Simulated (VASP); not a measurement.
Shape and ions are relaxed at each volume.

Input:

```cif
data_AlB2
_chemical_formula_sum 'Al1 B2'
_space_group_name_H-M_alt 'P6/mmm'
_space_group_IT_number 191
_space_group_name_Hall '-P 6 2'
_cell_length_a 3.00470
_cell_length_b 3.00470
_cell_length_c 3.28558
_cell_angle_alpha 90.000
_cell_angle_beta 90.000
_cell_angle_gamma 120.000
loop_
_atom_site_label
_atom_site_type_symbol
_atom_site_symmetry_multiplicity
_atom_site_Wyckoff_symbol
_atom_site_fract_x
_atom_site_fract_y
_atom_site_fract_z
_atom_site_occupancy
Al1 Al 1 a 0.00000 0.00000 0.00000 1
B1 B 2 d 0.33333 0.66667 0.50000 1
```

Method: rev-vdW-DF2, VASP's PBE PAW potentials (set 64) (plane waves; VASP). Run with 520 eV cut-off, 12×12×9 Γ-centred mesh, first-order Methfessel-Paxton smearing of 0.10 eV, potentials Al B.

Question: Give the energy at these volumes per atom, relative to the lowest: 8.05, 8.30, 8.56, 8.82, 9.08 Å³.

Answer: 18.6, 4.3, 0.0, 3.7, 14.5 meV/atom. A third-order Birch-Murnaghan fit gives B0 = 171 GPa and B0′ = 5.0.

The compound is AlB2 in the AlB2 type structure. It was relaxed first.
